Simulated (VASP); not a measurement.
VASP runs on SiRh (space group Pnma) share one base input (LDA (Ceperley-Alder, Perdew-Zunger), plane waves, VASP's LDA PAW potentials (set 64)) and change the settings named in each case.

POSCAR:
```
SiRh
1
    5.6667140000     0.0000000000     0.0000000000
    0.0000000000     3.1537850000     0.0000000000
    0.0000000000     0.0000000000     6.5242690000
Si Rh
4 4
Direct
  0.1838800000   0.2500000000   0.4435700000
  0.8161200000   0.7500000000   0.5564300000
  0.3161200000   0.7500000000   0.9435700000
  0.6838800000   0.2500000000   0.0564300000
  0.0021000000   0.2500000000   0.7972500000
  0.9979000000   0.7500000000   0.2027500000
  0.4979000000   0.7500000000   0.2972500000
  0.5021000000   0.2500000000   0.7027500000
```

**INCAR**
```
LCHARG=.FALSE.
LREAL=.FALSE.   ! projection in real space or not
LMAXMIX=4   ! l cut-off of mixed one-centre charges
SYSTEM=SiRh
NELM=100   ! most electronic steps
SIGMA=0.136   ! width (eV)
ENCUT=300
ISMEAR=-1   ! Fermi-Dirac
LASPH=.TRUE.
ALGO=Normal   ! blocked Davidson
PREC=Accurate
EDIFF=1E-6
ISIF=2   ! forces and stress, cell fixed
LWAVE=.FALSE.
```

File KPOINTS:
```
Regular mesh
0
Gamma
  4 7 4
```

POTCAR, in this order: Si Rh_pv (LDA.64 set). Program: vasp_std.

```tsv
change	E(σ→0) (eV/atom)	pressure (GPa)	−TS (eV)
base run	-8.1326	-17.81	-0.1735
GGA = PS, POTCAR Si Rh_pv (PBE.64 set)	-7.7809	-14.54	-0.1723
GGA_COMPAT = .FALSE., LNONCOLLINEAR = .TRUE., LSORBIT = .TRUE., MAGMOM = 0.0 0.0 0.0 0.0 0.0 0.0 0.0 0.0 0.0 0.0 0.0 0.0 0.0 0.0 0.0 0.0 0.0 0.0 0.0 0.0 0.0 0.0 0.0 0.0, program vasp_ncl	-8.2092	-17.73	-0.1744
KPOINTS 3×5×3 Γ-centred mesh	-8.1377	-17.94	-0.1498
```
 Energies of different potentials or functionals have different zeros.  At 300 eV the pressure can carry a Pulay error.

Left out are runs that ran out of time, are held back, or changed the cell or the kind of run, fixed moments of cells without a moment, rows past the twelfth, gaps on odd meshes, pressures of charged cells and columns that move by less than the noise.

The structure comes from a computed database's SiRh entry; how it stands against other phases isn't given here. The cell was not relaxed at this level, its lattice was scaled by up to 2.5 %.
